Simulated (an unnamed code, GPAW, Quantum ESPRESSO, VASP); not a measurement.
One structure in several programs: CaCo2Ge2 (I4/mmm, 5 atoms in the cell)

Self-consistent single point.

```
Ca(CoGe)2
1.0
   -2.00458     2.00458     5.22806
    2.00458    -2.00458     5.22806
    2.00458     2.00458    -5.22806
Ca Co Ge
1 2 2
Direct
  0.00000   0.00000   0.00000
  0.25000   0.75000   0.50000
  0.75000   0.25000   0.50000
  0.36710   0.36710   0.00000
  0.63290   0.63290   0.00000
```

Shared settings, as the unnamed code writes them: kpoints.mp_grid.grid = 6 6 6; scf.occupations.method = fermi_dirac; scf.occupations.width = 0.0037 Ry. Potentials and cutoffs stand in the table.

| code | model | pressure (GPa) | largest force (eV/Å) | cutoff |
|---|---|---|---|---|
| unnamed code | LDA (PW92), PAW files made with PBE | -10.89 | 0.521 | 30.9 Ry |
| Quantum ESPRESSO | LDA (PZ), PSlibrary ultrasoft (LDA) pseudopotentials | -10.05 | 0.379 | 55 Ry |
| VASP | LDA (PZ), VASP's LDA PAW potentials (set 64) | -11.40 | 0.515 | 300 eV |
| GPAW | LDA (Perdew-Wang 92), GPAW PAW datasets LDA (gpaw-data 1.0.1) | -10.34 | 0.483 | 800 eV |

On the unnamed code's run: spin polarisation is off.

The spread over the programs that give each value: pressure within 1.35 GPa; largest force within 0.142 eV/Å.

The unnamed code's pressure is given at a fixed set of plane waves, as the other plane-wave codes print theirs; with its correction for the finite basis it is -10.84 GPa. The same LDA comes in different parametrisations, which differ slightly.

On the base mesh (7 7 7) the same programs gave: Quantum ESPRESSO pressure -10.09 GPa; the unnamed code pressure -10.92 GPa; GPAW pressure -10.36 GPa; VASP pressure -11.42 GPa.

VASP's run is marked for a possible Pulay error in its stress at this cutoff; no cutoff test was made.

The starting cell comes from a database of computed structures (which also holds hypothetical and non-ambient phases and stackings), without a prior relaxation at this level. Its lattice was rescaled by a random factor within 2.5 % of one.

Left out of this page: CP2K (on another mesh); Elk, FLEUR and SIESTA (not drawn, or without a comparable value).

Keys are those of the unnamed code.
